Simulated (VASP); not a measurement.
Calculation: PBEsol GGA, VASP's PBE PAW potentials (set 64) (plane waves; VASP).

A VASP calculation is set up with these files.

### POSCAR
```
HfSe2
1.0
  1.8529768545  -3.2094498023   0.0000000000
  1.8529768545   3.2094498023   0.0000000000
  0.0000000000   0.0000000000   6.1690674491
Hf Se
1 2
Cartesian
  0.0000000000   0.0000000000   0.0000000000
  1.8529768545   1.0698187404   1.5725012910
  1.8529768545  -1.0698187404   4.5965661581
```

### KPOINTS
```
K-points
0
gamma
 9 9 5
0 0 0
```

**INCAR**
```
SYSTEM = HfSe2
PREC = Accurate
ENCUT = 400
EDIFF = 1E-7
NELM = 100
ALGO = Normal
LREAL = .FALSE.
LASPH = .TRUE.
ISMEAR = -5
GGA = PS
LMAXMIX = 6
LWAVE = .FALSE.
LCHARG = .TRUE.
LORBIT = 11
NEDOS = 601
ISIF = 2
```

POTCAR, in this order: Hf_pv Se (PBE.64 set). Program: vasp_std.

Without a dispersion term in the relaxation, distances and binding between the weakly bound layers, chains or molecules are unreliable, and so is what depends on them.

### Question
What does the run give for the energy per atom (σ→0)?

### Answer

- energy per atom (σ→0) = -7.400 eV/atom

**OSZICAR**
```
...
DAV:   8    -0.222036348600E+02    0.33490E-01   -0.13601E-01  1766   0.245E+00    0.147E+00
DAV:   9    -0.221995981159E+02    0.40367E-02   -0.33638E-02  2053   0.112E+00    0.698E-01
DAV:  10    -0.221996607807E+02   -0.62665E-04   -0.25114E-03  1857   0.314E-01    0.117E-01
DAV:  11    -0.221997037022E+02   -0.42921E-04   -0.10037E-04  2039   0.687E-02    0.181E-01
DAV:  12    -0.221996770788E+02    0.26623E-04   -0.96471E-05  1927   0.574E-02    0.212E-02
DAV:  13    -0.221996777793E+02   -0.70054E-06   -0.66496E-06  1936   0.174E-02    0.532E-03
DAV:  14    -0.221996778433E+02   -0.64001E-07   -0.25532E-07  1994   0.361E-03
   1 F= -.22199678E+02 E0= -.22199678E+02  d E =0.000000E+00
```

The compound is HfSe2 in the 1T layered structure. It was relaxed first.
